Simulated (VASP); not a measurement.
# DyGa3 (P1) in VASP: single point with PBE+U

Aim: the single point of DyGa3 with PBE+U.

All numbers are computed with VASP 6.6.1; they aren't measurements. Logs are shortened: lines on timing, memory, paths and dates and some standing lists are left out, and cuts for length are marked.

### Step 1. The cell of the first run

The typed cell holds 4 atoms: a = 4.500 Å, b = 4.399 Å, c = 4.294 Å, α = 89.49°, β = 91.61°, γ = 91.37°.

### Step 2. Single point, PBE+U

POSCAR

```
DyGa3
1.0
    4.4993320000     -0.0531780000     -0.0614700000
   -0.0531780000      4.3990810000      0.0189630000
   -0.0614700000      0.0189630000      4.2933850000
Ga Dy
3 1
Direct
    0.9896800000      0.5011440000      0.5102980000
    0.5013490000      0.9928560000      0.4925190000
    0.5147910000      0.4988220000      0.0066090000
    0.0217970000      0.0027930000      0.0004540000
```

INCAR.step1

```
SYSTEM = DyGa3
PREC     = Accurate       ! precision mode
ENCUT    = 520            ! plane-wave cutoff, eV
EDIFF    = 1E-6           ! SCF threshold, eV
ISMEAR   = -1             ! smearing method
SIGMA    = 0.0337         ! smearing width, eV
LREAL    = .False.        ! projectors in reciprocal space
LASPH    = .True.         ! aspherical terms in the spheres
NELM     = 150            ! most SCF steps
ALGO     = Normal         ! electronic algorithm
ISIF     = 2              ! what is computed and relaxed
LWAVE    = .False.        ! write WAVECAR
LCHARG   = .True.         ! write CHGCAR
LMAXMIX  = 6              ! l up to which the mixer works
LDAU     = .True.         ! DFT+U
LDAUTYPE = 2            
LDAUL    = -1 3           ! shell
LDAUU    = 0 4.43         ! U, eV
LDAUJ    = 0 0          
LDAUPRINT= 1            
GGA      = PE             ! functional
NBANDS   = 38             ! bands
```

KPOINTS.step1

```
Automatic mesh
0
Gamma
  4 4 4
  0.5 0.5 0
```

INCAR.step2

```
SYSTEM = DyGa3
PREC     = Accurate       ! precision mode
ENCUT    = 520            ! plane-wave cutoff, eV
EDIFF    = 1E-6           ! SCF threshold, eV
ISMEAR   = -5             ! smearing method
SIGMA    = 0.0337         ! smearing width, eV
LREAL    = .False.        ! projectors in reciprocal space
LASPH    = .True.         ! aspherical terms in the spheres
NELM     = 150            ! most SCF steps
ALGO     = Normal         ! electronic algorithm
ISIF     = 2              ! what is computed and relaxed
LWAVE    = .False.        ! write WAVECAR
LCHARG   = .False.        ! write CHGCAR
LMAXMIX  = 6              ! l up to which the mixer works
LDAU     = .True.         ! DFT+U
LDAUTYPE = 2            
LDAUL    = -1 3           ! shell
LDAUU    = 0 4.43         ! U, eV
LDAUJ    = 0 0          
LDAUPRINT= 1            
GGA      = PE             ! functional
LORBIT   = 11             ! projections on sites
NBANDS   = 38             ! bands
NEDOS    = 2001           ! points of the DOS
ICHARG   = 11             ! starting density
```

KPOINTS.step2

```
Automatic mesh
0
Gamma
  6 6 6
  0 0 0
```

Potentials or basis: VASP PAW PBE potentials, release 64 (Ga_d, Dy).

Command:

```sh
$ cat potpaw_PBE.64/Ga_d/POTCAR potpaw_PBE.64/Dy/POTCAR > POTCAR
$ cp INCAR.step1 INCAR
$ cp KPOINTS.step1 KPOINTS
$ mpirun -np 1 vasp_std > vasp.out
$ cp INCAR.step2 INCAR
$ cp KPOINTS.step2 KPOINTS
$ mpirun -np 1 vasp_std > vasp.out
```

OUTCAR:

```text
SYSTEM = DyGa3
   PREC = Accurate
   ENCUT = 520
   EDIFF = 1E-6
   ISMEAR = -5
   LREAL = .False.
   LASPH = .True.
   NELM = 150
   ISIF = 2
   GGA = PE
   LORBIT = 11
   ICHARG = 11

 ion  position               nearest neighbor table
   1  0.990  0.501  0.510-   4 3.03   4 3.06   4 3.10   4 3.12
   2  0.501  0.993  0.493-   4 2.98   4 3.11   4 3.16   4 3.20
   3  0.515  0.499  0.007-   4 3.07   4 3.14   4 3.17   4 3.20
   4  0.022  0.003  0.000-   2 2.98   1 3.03   1 3.06   3 3.07   1 3.10   2 3.11   1 3.12   3 3.14
                             2 3.16   3 3.17   3 3.20   2 3.20

  LATTYP: Found a triclinic cell.
 ALAT       =     4.2938668953
 B/A-ratio  =     1.4253226877
 C/A-ratio  =     1.0480217971
 COS(alpha) =     0.0024374975
 COS(beta)  =     0.0280238866
 COS(gamma) =     0.6951986357

  Lattice vectors:

 A1 = (   0.0614700000,  -0.0189630000,  -4.2933850000)
 A2 = (   0.0082920000,   4.3801180000,  -4.2744220000)
 A3 = (   4.4993320000,  -0.0531780000,  -0.0614700000)

Analysis of symmetry for initial positions (statically):
=====================================================================
 Subroutine PRICEL returns:
 Original cell was already a primitive cell.

 Routine SETGRP: Setting up the symmetry group for a
 triclinic supercell.

 Subroutine GETGRP returns: Found  1 space group operations
 (whereof  1 operations were pure point group operations)
 out of a pool of  2 trial point group operations.

The static configuration has the point symmetry C_1 .

Analysis of symmetry for dynamics (positions and initial velocities):
=====================================================================
 Subroutine PRICEL returns:
 Original cell was already a primitive cell.

 Routine SETGRP: Setting up the symmetry group for a
 triclinic supercell.

 Subroutine GETGRP returns: Found  1 space group operations
 (whereof  1 operations were pure point group operations)
 out of a pool of  2 trial point group operations.

The dynamic configuration has the point symmetry C_1 .

 Subroutine INISYM returns: Found  1 space group operations
 (whereof  1 operations are pure point group operations),
 and found     1 'primitive' translations

----------------------------------------------------------------------------------------

                                     Primitive cell

  volume of cell :      84.9484

  direct lattice vectors                    reciprocal lattice vectors
     4.499332000 -0.053178000 -0.061470000     0.222330146  0.002673953  0.003171374
    -0.053178000  4.399081000  0.018963000     0.002673953  0.227356694 -0.000965904
    -0.061470000  0.018963000  4.293385000     0.003171374 -0.000965904  0.232966124

  length of vectors
     4.500066100  4.399443276  4.293866895     0.222368841  0.227374469  0.232989711

[... 111 lines left out ...]
 LDA+U is selected, type is set to LDAUTYPE =  2
   angular momentum for each species LDAUL =    -1    3
   U (eV)           for each species LDAUU =   0.0  4.4
   J (eV)           for each species LDAUJ =   0.0  0.0
   GGA     = PE    functional components
   LHFCALC =     F    Hartree Fock is set to
   AEXX    =    0.0000 exact exchange contribution
   IVDW    =     0    specifies the selected vdW correction
   LEPSILON=     F    determine dielectric tensor
   LRPA    =     F    only Hartree local field effects (RPA)
 non-spin polarized calculation
 Fermi weights with tetrahedron method with Bloechl corrections
  energy-cutoff  :      520.00
  volume of cell :       84.95
 maximum number of plane-waves:      2305
 NGX is ok and might be reduce to    36

atom =   4  type =  2  l = 3

 onsite density matrix

spin component  1

  0.8143  0.0068 -0.2188  0.0427 -0.1690  0.0197  0.1919
  0.0068  0.0160 -0.0010 -0.0110  0.0432  0.0919  0.0414
 -0.2188 -0.0010  0.6445  0.0611 -0.2555  0.0305  0.2606
  0.0427 -0.0110  0.0611  0.9633  0.0551 -0.0041 -0.0539
 -0.1690  0.0432 -0.2555  0.0551  0.6798  0.0137  0.2605
  0.0197  0.0919  0.0305 -0.0041  0.0137  0.9602 -0.0261
  0.1919  0.0414  0.2606 -0.0539  0.2605 -0.0261  0.7053

spin component  2

  0.8143  0.0068 -0.2188  0.0427 -0.1690  0.0197  0.1919
  0.0068  0.0160 -0.0010 -0.0110  0.0432  0.0919  0.0414
 -0.2188 -0.0010  0.6445  0.0611 -0.2555  0.0305  0.2606
  0.0427 -0.0110  0.0611  0.9633  0.0551 -0.0041 -0.0539
 -0.1690  0.0432 -0.2555  0.0551  0.6798  0.0137  0.2605
  0.0197  0.0919  0.0305 -0.0041  0.0137  0.9602 -0.0261
  0.1919  0.0414  0.2606 -0.0539  0.2605 -0.0261  0.7053

 occupancies and eigenvectors

  o =  0.0028  v =  0.3741  0.2248  0.5429 -0.1056  0.4898 -0.0679 -0.5091  0.0000  0.0000  0.0000  0.0000  0.0000  0.0000  0.0000      0.0000  0.0000  0.0000  0.0000  0.0000  0.0000  0.0000  0.0000  0.0000  0.0000  0.0000  0.0000  0.0000  0.0000
  o =  0.0028  v =  0.0000  0.0000  0.0000  0.0000  0.0000  0.0000  0.0000  0.3741  0.2248  0.5429 -0.1056  0.4898 -0.0679 -0.5091      0.0000  0.0000  0.0000  0.0000  0.0000  0.0000  0.0000  0.0000  0.0000  0.0000  0.0000  0.0000  0.0000  0.0000
  o =  0.0032  v = -0.0929  0.9675 -0.1243  0.0363 -0.1618 -0.0826  0.0742  0.0000  0.0000  0.0000  0.0000  0.0000  0.0000  0.0000      0.0000  0.0000  0.0000  0.0000  0.0000  0.0000  0.0000  0.0000  0.0000  0.0000  0.0000  0.0000  0.0000  0.0000
  o =  0.0032  v =  0.0000  0.0000  0.0000  0.0000  0.0000  0.0000  0.0000 -0.0929  0.9675 -0.1243  0.0363 -0.1618 -0.0826  0.0742      0.0000  0.0000  0.0000  0.0000  0.0000  0.0000  0.0000  0.0000  0.0000  0.0000  0.0000  0.0000  0.0000  0.0000
  o =  0.9030  v =  0.3966 -0.0313  0.5558 -0.0243 -0.6811 -0.1138  0.2353  0.0000  0.0000  0.0000  0.0000  0.0000  0.0000  0.0000      0.0000  0.0000  0.0000  0.0000  0.0000  0.0000  0.0000  0.0000  0.0000  0.0000  0.0000  0.0000  0.0000  0.0000
  o =  0.9030  v =  0.0000  0.0000  0.0000  0.0000  0.0000  0.0000  0.0000  0.3966 -0.0313  0.5558 -0.0243 -0.6811 -0.1138  0.2353      0.0000  0.0000  0.0000  0.0000  0.0000  0.0000  0.0000  0.0000  0.0000  0.0000  0.0000  0.0000  0.0000  0.0000
  o =  0.9513  v = -0.4655  0.0393  0.5314 -0.0129  0.3702 -0.0071  0.6018  0.0000  0.0000  0.0000  0.0000  0.0000  0.0000  0.0000      0.0000  0.0000  0.0000  0.0000  0.0000  0.0000  0.0000  0.0000  0.0000  0.0000  0.0000  0.0000  0.0000  0.0000
  o =  0.9513  v =  0.0000  0.0000  0.0000  0.0000  0.0000  0.0000  0.0000 -0.4655  0.0393  0.5314 -0.0129  0.3702 -0.0071  0.6018      0.0000  0.0000  0.0000  0.0000  0.0000  0.0000  0.0000  0.0000  0.0000  0.0000  0.0000  0.0000  0.0000  0.0000
  o =  0.9720  v =  0.0000  0.0000  0.0000  0.0000  0.0000  0.0000  0.0000 -0.2208 -0.1020 -0.0133  0.1037 -0.0288 -0.9531 -0.1436      0.0000  0.0000  0.0000  0.0000  0.0000  0.0000  0.0000  0.0000  0.0000  0.0000  0.0000  0.0000  0.0000  0.0000
  o =  0.9720  v = -0.2208 -0.1020 -0.0133  0.1037 -0.0288 -0.9531 -0.1436  0.0000  0.0000  0.0000  0.0000  0.0000  0.0000  0.0000      0.0000  0.0000  0.0000  0.0000  0.0000  0.0000  0.0000  0.0000  0.0000  0.0000  0.0000  0.0000  0.0000  0.0000
  o =  0.9750  v =  0.0000  0.0000  0.0000  0.0000  0.0000  0.0000  0.0000  0.3730  0.0149 -0.2616 -0.7468  0.1984 -0.2286  0.3779      0.0000  0.0000  0.0000  0.0000  0.0000  0.0000  0.0000  0.0000  0.0000  0.0000  0.0000  0.0000  0.0000  0.0000
  o =  0.9750  v =  0.3730  0.0149 -0.2616 -0.7468  0.1984 -0.2286  0.3779  0.0000  0.0000  0.0000  0.0000  0.0000  0.0000  0.0000      0.0000  0.0000  0.0000  0.0000  0.0000  0.0000  0.0000  0.0000  0.0000  0.0000  0.0000  0.0000  0.0000  0.0000
  o =  0.9762  v =  0.0000  0.0000  0.0000  0.0000  0.0000  0.0000  0.0000  0.5380  0.0156 -0.1729  0.6468  0.3046 -0.1219  0.3930      0.0000  0.0000  0.0000  0.0000  0.0000  0.0000  0.0000  0.0000  0.0000  0.0000  0.0000  0.0000  0.0000  0.0000
  o =  0.9762  v =  0.5380  0.0156 -0.1729  0.6468  0.3046 -0.1219  0.3930  0.0000  0.0000  0.0000  0.0000  0.0000  0.0000  0.0000      0.0000  0.0000  0.0000  0.0000  0.0000  0.0000  0.0000  0.0000  0.0000  0.0000  0.0000  0.0000  0.0000  0.0000

 number of electron      58.9999977 magnetization

 Free energy of the ion-electron system (eV)
  ---------------------------------------------------
  ext. energy  EPLUGINS =         0.00000000
  ---------------------------------------------------
  free energy    TOTEN  =       -12.71132560 eV

  energy without entropy =      -12.71132560  energy(sigma->0) =      -12.71132560

 E-fermi :   4.3691     XC(G=0): -10.8674

 val. band max:        4.4174126298   @ k =   0.5000   0.0000   0.5000
 cond. band min:       4.0825276556   @ k =   0.3333   0.3333   0.3333
 fundamental gap:     -0.3348849742
 Fermi energy:         4.3691257396

 k-point     1 :       0.0000    0.0000    0.0000
  band No.  band energies     occupation
      1     -39.8820      2.00000
      2     -16.3520      2.00000
      3     -16.2357      2.00000
      4     -16.1884      2.00000
      5     -10.4026      2.00000
      6     -10.3916      2.00000
[... 973 lines left out ...]
     37       8.9383      0.00000
     38       9.3877      0.00000

 [... further k-points ...]

------------------------ aborting loop because EDIFF is reached ----------------------------------------

  FORCE on cell =-STRESS in cart. coord.  units (eV):
  Direction    XX          YY          ZZ          XY          YZ          ZX
  --------------------------------------------------------------------------------------
  -------------------------------------------------------------------------------------
  Total        0.1742230      0.6884474      1.1492528      0.3821002     -0.2658787      0.5332823
  in kB        3.2859505     12.9845284     21.6755925      7.2066383     -5.0146306     10.0580225
  external PRESSURE =      12.6486905 kB  Pullay stress =       0.0000000 kB

 VOLUME and BASIS-vectors are now :
 -----------------------------------------------------------------------------
  energy-cutoff  :      520.00
  volume of cell :       84.95
      direct lattice vectors                 reciprocal lattice vectors
     4.499332000 -0.053178000 -0.061470000     0.222330146  0.002673953  0.003171374
    -0.053178000  4.399081000  0.018963000     0.002673953  0.227356694 -0.000965904
    -0.061470000  0.018963000  4.293385000     0.003171374 -0.000965904  0.232966124

 POSITION                                       TOTAL-FORCE (eV/Angst)
 -----------------------------------------------------------------------------------
      4.39488      2.16162      2.13957         0.035497      0.009631     -0.101480
      2.17266      4.35033      2.10258         0.246940      0.009899      0.151940
      2.28928      2.16711      0.00619         0.062519      0.030494     -0.046609
      0.09790      0.01114      0.00066        -0.344956     -0.050024     -0.003851
 -----------------------------------------------------------------------------------
    total drift:                                0.000966      0.002348      0.000212

  FREE ENERGIE OF THE ION-ELECTRON SYSTEM (eV)
  ---------------------------------------------------
  free  energy   TOTEN  =       -12.7113256026 eV

  energy  without entropy=      -12.7113256026  energy(sigma->0) =      -12.71132560

 total charge

# of ion       s       p       d       f       tot
--------------------------------------------------
    1        0.988   0.621   9.939   0.000  11.548
    2        0.984   0.614   9.939   0.000  11.537
    3        0.974   0.595   9.939   0.000  11.508
    4        2.075   5.864   0.470   9.521  17.930
--------------------------------------------------
tot          5.021   7.693  30.287   9.521  52.522
```

Wall time 7.4 min (1 thread of Intel Xeon 6975P-C (Granite Rapids), shared host); peak memory 0.45 GiB.

Results:

```yaml
Valence_electrons_inside_the_program's_atomic_spheres: Ga 11.55, 11.54, 11.51; Dy 17.93
```

Levels at points of the mesh, in eV from the Fermi level:
```csv
k point,band 27,band 28,band 29,band 30,band 31,band 32,band 33,band 34
"(0.00, 0.00, 0.00)",-1.11,-0.91,-0.38,-0.14,2.82,2.94,3.24,3.31
"(0.50, 0.00, 0.00)",-0.87,-0.71,-0.43,-0.32,1.79,2.19,2.34,2.66
"(0.00, 0.50, 0.00)",-0.82,-0.69,-0.55,-0.38,1.66,2.20,2.48,2.66
"(0.50, 0.50, 0.00)",-0.87,-0.39,0.27,0.44,1.82,1.95,2.55,3.07
"(0.00, 0.00, 0.50)",-0.96,-0.92,-0.60,-0.31,1.78,2.00,2.58,2.75
"(0.50, 0.00, 0.50)",-0.88,-0.31,0.05,0.35,1.45,1.74,2.67,2.92
"(0.00, 0.50, 0.50)",-0.87,-0.32,-0.05,0.12,1.13,1.61,2.70,2.83
"(0.50, 0.50, 0.50)",-1.57,-1.50,-0.90,-0.86,-0.30,2.84,2.93,2.93
```

Eigenvalues of the final occupation matrices:
```csv
site,spin,trace,eigenvalues
site 4 f,1,4.78,0.00 0.00 0.90 0.95 0.97 0.97 0.98
site 4 f,2,4.78,0.00 0.00 0.90 0.95 0.97 0.97 0.98
```

Caveat: the k points lie up to 0.37 Å⁻¹ apart; spin-orbit coupling is left out, which moves the levels of the heavy elements; U without spin polarisation on a metal has little footing. Spin polarisation is off, so any magnetic state and its effect on volume and gap are missing.
